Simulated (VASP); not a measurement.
```xyz
1
Lattice="0.0000 1.7554 1.7980 1.7951 0.0000 1.7980 1.7951 1.7554 0.0000" Properties=species:S:1:pos:R:3 pbc="T T T"
Ni     0.0000     0.0000     0.0000
```
Starting moments (μB, in the order of the record's atoms Ni): 0.8.

The base run (VASP): PBE GGA, plane waves, VASP's PBE PAW potentials (set 64). Run with 400 eV cut-off, 16×16×16 Γ-centred mesh, first-order Methfessel-Paxton smearing of 0.10 eV, potentials Ni.

The k-mesh is varied, in both its spacing (KSPACING) and its centring (KGAMMA), so the rows are not a series in spacing alone; ΔE counts from the most expensive setting. The base run took about 20 core-seconds. The timings are rough (shared machines, no repeats); factors under 2 mean little.

Pressures at a finite cut-off, here 400 eV, hold a Pulay part, which wasn't tested here.

| setting | cost over the base run | electronic steps | ΔE (meV/atom) | pressure (GPa) |
|---|---|---|---|---|
| KGAMMA = .FALSE., KSPACING = 0.5, KPOINTS file removed | about 1/5 | 13 | 9.6 | -7.17 |
| KGAMMA = .FALSE., KSPACING = 0.6, KPOINTS file removed | about 1/4 | 12 | 0.9 | -7.17 |
| KGAMMA = .TRUE., KSPACING = 0.25, KPOINTS file removed | within a factor of 2 | 12 | -2.9 | -7.88 |
| KGAMMA = .TRUE., KSPACING = 0.2, KPOINTS file removed | within a factor of 2 | 12 | 0.1 | -8.02 |
| base run | reference | 12 | 0.1 | -8.02 |
| KGAMMA = .FALSE., KSPACING = 0.16, KPOINTS file removed | about 6 times | 12 | 0.0 | -7.75 |

Left out are runs that failed, have no time on record or changed the cell.

The compound is Ni in the fcc structure. The cell was not relaxed at this level, it is distorted from the ideal structure.
